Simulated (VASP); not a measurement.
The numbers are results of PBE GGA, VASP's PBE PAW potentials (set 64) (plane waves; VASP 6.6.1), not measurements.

VASP ran on this input.

File KPOINTS:
```
Automatic
0
gamma
 6 6 6
```

INCAR:
```
# general
SYSTEM =Li2Se
PREC   =Accurate
ENCUT  =520
LREAL  =F
LASPH  =T

# electronic loop
EDIFF  =1E-6
NELM   =100
ALGO   =Normal
LMAXMIX=4

# smearing
ISMEAR =0
SIGMA  =0.05

# functional
GGA    =PE

# ions
ISIF   =2

# output
LWAVE  =F
LCHARG =F
```

File POSCAR:
```
Li2Se
1
    0.0000000000     3.0600000000     3.0600000000
    3.0600000000     0.0000000000     3.0600000000
    3.0600000000     3.0600000000     0.0000000000
Li Se
2 1
Direct
  0.2500000000   0.2500000000   0.2500000000
  0.7500000000   0.7500000000   0.7500000000
  0.0000000000   0.0000000000   0.0000000000
```

POTCAR, in this order: Li_sv Se (PBE.64 set). Program: vasp_std.

Output

**OSZICAR**
```
       N       E                     dE             d eps       ncg     rms          rms(c)
DAV:   1     0.397743656898E+02    0.39774E+02   -0.56417E+03   320   0.115E+03
DAV:   2    -0.520109392983E+01   -0.44975E+02   -0.43148E+02   392   0.194E+02
DAV:   3    -0.109505617979E+02   -0.57495E+01   -0.57330E+01   570   0.553E+01
DAV:   4    -0.112983145742E+02   -0.34775E+00   -0.34743E+00   460   0.133E+01
DAV:   5    -0.113059020853E+02   -0.75875E-02   -0.75866E-02   482   0.194E+00    0.271E+00
DAV:   6    -0.111202686770E+02    0.18563E+00   -0.35032E-01   342   0.260E+00    0.167E+00
DAV:   7    -0.111071915193E+02    0.13077E-01   -0.16149E-01   424   0.192E+00    0.729E-01
DAV:   8    -0.111157269069E+02   -0.85354E-02   -0.21287E-02   398   0.102E+00    0.205E-01
DAV:   9    -0.111158250104E+02   -0.98103E-04   -0.14743E-03   442   0.224E-01    0.107E-01
DAV:  10    -0.111162313451E+02   -0.40633E-03   -0.75812E-04   354   0.163E-01    0.455E-02
DAV:  11    -0.111162316736E+02   -0.32847E-06   -0.33870E-05   430   0.389E-02    0.971E-03
DAV:  12    -0.111162385285E+02   -0.68549E-05   -0.12175E-05   346   0.213E-02    0.474E-03
DAV:  13    -0.111162380445E+02    0.48399E-06   -0.32134E-07   364   0.507E-03
   1 F= -.11116238E+02 E0= -.11116238E+02  d E =-.863977E-14
```

### OUTCAR
```
------------------------ aborting loop because EDIFF is reached ----------------------------------------
  FORCE on cell =-STRESS in cart. coord.  units (eV):
  Direction    XX          YY          ZZ          XY          YZ          ZX
  --------------------------------------------------------------------------------------
  Total       -0.6129443     -0.6129443     -0.6129443     -0.0000000     -0.0000000      0.0000000
  in kB      -17.1370983    -17.1370983    -17.1370983     -0.0000000     -0.0000000      0.0000000
  external PRESSURE =     -17.1370983 kB  Pullay stress =       0.0000000 kB
  volume of cell :       57.31
      direct lattice vectors                 reciprocal lattice vectors
     0.000000000  3.060000000  3.060000000    -0.163398693  0.163398693  0.163398693
     3.060000000  0.000000000  3.060000000     0.163398693 -0.163398693  0.163398693
     3.060000000  3.060000000  0.000000000     0.163398693  0.163398693 -0.163398693
 POSITION                                       TOTAL-FORCE (eV/Angst)
 -----------------------------------------------------------------------------------
      1.53000      1.53000      1.53000        -0.000000     -0.000000      0.000000
      4.59000      4.59000      4.59000         0.000000     -0.000000     -0.000000
      0.00000      0.00000      0.00000        -0.000000      0.000000      0.000000
 -----------------------------------------------------------------------------------
    total drift:                                0.000000     -0.000000      0.000000
  FREE ENERGIE OF THE ION-ELECTRON SYSTEM (eV)
  ---------------------------------------------------
  free  energy   TOTEN  =       -11.1162380445 eV

  energy  without entropy=      -11.1162380445  energy(sigma->0) =      -11.11623804
```
(Selected blocks of OUTCAR.)

The compound is Li2Se in the antifluorite structure. The cell was not relaxed at this level.
